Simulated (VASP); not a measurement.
# MgF₂: screened Coulomb integrals of an active space by constrained RPA

MgF₂, molecule in box, 3 atoms in the cell.

| Functional | Screened Coulomb integral, mean over all pairs of target states (eV) | Bare Coulomb integral, mean over all pairs (eV) | Time (s) |
|---|---|---|---|
| LDA | 7.70 | 9.91 | 130 |
| PBE | 7.61 | 9.83 | 114 |
| r2SCAN | 7.80 | 9.80 | 153 |
| PBE0 | 7.92 | 9.71 | 140 |
| HSE06 | 7.84 | 9.74 | 148 |

Limits: the cutoff lies under the usual one of these potentials, so the numbers hold a basis-set error; states of equal energy are mixed arbitrarily, so only means over all pairs are fixed, not single integrals; state 3 reaches far out, so the box's size bears on the integrals with it; the molecule sits in a small periodic box, and no larger one was tried.

## Input of the first row

INCAR.step1:
```
SYSTEM = MgF2
ALGO     = Normal         ! electronic algorithm
EDIFF    = 1E-7           ! SCF threshold, eV
ENCUT    = 420            ! plane-wave cutoff, eV
GGA      = CA             ! functional
ISMEAR   = -1             ! smearing method
LASPH    = .TRUE.         ! aspherical terms in the spheres
LCHARG   = .FALSE.        ! write CHGCAR
LWAVE    = .TRUE.         ! write WAVECAR
NELM     = 150            ! most SCF steps
PREC     = Accurate       ! precision mode
SIGMA    = 0.02           ! smearing width, eV
```

INCAR.step2, as INCAR.step1 but for:
```
- ALGO = Normal
- NELM = 150
+ ALGO = Exact
+ LOPTICS = .TRUE.
+ NBANDS = 128
+ NELM = 1
```

INCAR.step3:
```
SYSTEM = MgF2
ALGO     = CRPA           ! electronic algorithm
ENCUT    = 420            ! plane-wave cutoff, eV
ENCUTGW  = 90             ! cutoff of the response function
GGA      = CA             ! functional
ISMEAR   = -1             ! smearing method
LASPH    = .TRUE.         ! aspherical terms in the spheres
LCHARG   = .FALSE.        ! write CHGCAR
LOCALIZED_BASIS= BLOCH        
LWAVE    = .FALSE.        ! write WAVECAR
NBANDS   = 128            ! bands
NCRPA_BANDS= 7 8 9        
NTARGET_STATES= 7 8 9        
PREC     = Accurate       ! precision mode
PRECFOCK = Fast         
SIGMA    = 0.02           ! smearing width, eV
```

KPOINTS:
```
k-points
0
Gamma
  1 1 1
```

POSCAR:
```
MgF2
1.0
    7.8200000000      0.0000000000      0.0000000000
    0.0000000000      6.5100000000      0.0000000000
    0.0000000000      0.0000000000      6.3900000000
F Mg
2 1
Direct
    0.3195460300      0.6161904800      0.3910250400
    0.6804539700      0.3838095200      0.6089749600
    0.5000063900      0.5000000000      0.5000078200
```

Commands (each step's output is kept before the next begins):
```
cat potpaw_LDA.64/F_GW/POTCAR potpaw_LDA.64/Mg_GW/POTCAR > POTCAR
cp INCAR.step1 INCAR
mpirun -np 4 vasp_std > vasp.out
cp INCAR.step2 INCAR
mpirun -np 4 vasp_std > vasp.out
cp INCAR.step3 INCAR
mpirun -np 4 vasp_std > vasp.out
```

Changes of the last row against the first:
```
(all steps)
- GGA = CA
+ GGA = PE
+ LHFCALC = True
+ HFSCREEN = 0.2
- cat potpaw_LDA.64/F_GW/POTCAR potpaw_LDA.64/Mg_GW/POTCAR > POTCAR
+ cat potpaw_PBE.64/F_GW/POTCAR potpaw_PBE.64/Mg_GW/POTCAR > POTCAR
```

VASP 6.6.1 took 130 s on 4 cores (Intel Xeon Platinum 8488C (Sapphire Rapids)), a shared host.
